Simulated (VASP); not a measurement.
All values below come from PBE GGA, VASP's PBE PAW potentials (set 64) (plane waves; VASP).

VASP input:

POSCAR:
```
InN
1
    0.0000000000     2.4563470000     2.4563470000
    2.4563470000     0.0000000000     2.4563470000
    2.4563470000     2.4563470000     0.0000000000
In N
1 1
Direct
  0.0000000000   0.0000000000   0.0000000000
  0.2500000000   0.2500000000   0.2500000000
```

### INCAR
```
SYSTEM = InN
PREC = Normal; ENCUT = 500; LREAL = .FALSE.
LASPH = .TRUE.; NBANDS = 758
EDIFF = 1E-8; NELM = 1; ALGO = Exact
ISMEAR = 0; SIGMA = 0.01
GGA = PE
LWAVE = .TRUE.; LCHARG = .FALSE.
LOPTICS = .TRUE.
```

KPOINTS:
```
Automatic mesh
0
Gamma
4 4 4
0 0 0
```

POTCAR, in this order: In_d_GW N_GW_new (PBE.64 set). Program: vasp_std. Read from the step before: WAVECAR.

**Question.** What will the output report for the number of irreducible k-points (NKPTS), number of space-group operations, FFT grid (NGX, NGY, NGZ)?

**Answer.** 
The number of irreducible k-points (NKPTS) comes out as 8. The number of space-group operations comes out as 24. The FFT grid (NGX, NGY, NGZ) comes out as 20 × 20 × 20.

The compound is InN in the zinc blende structure, a metastable form; wurtzite is the usual one. This cell is one point of a volume scan, at 0.96 of the reference volume.
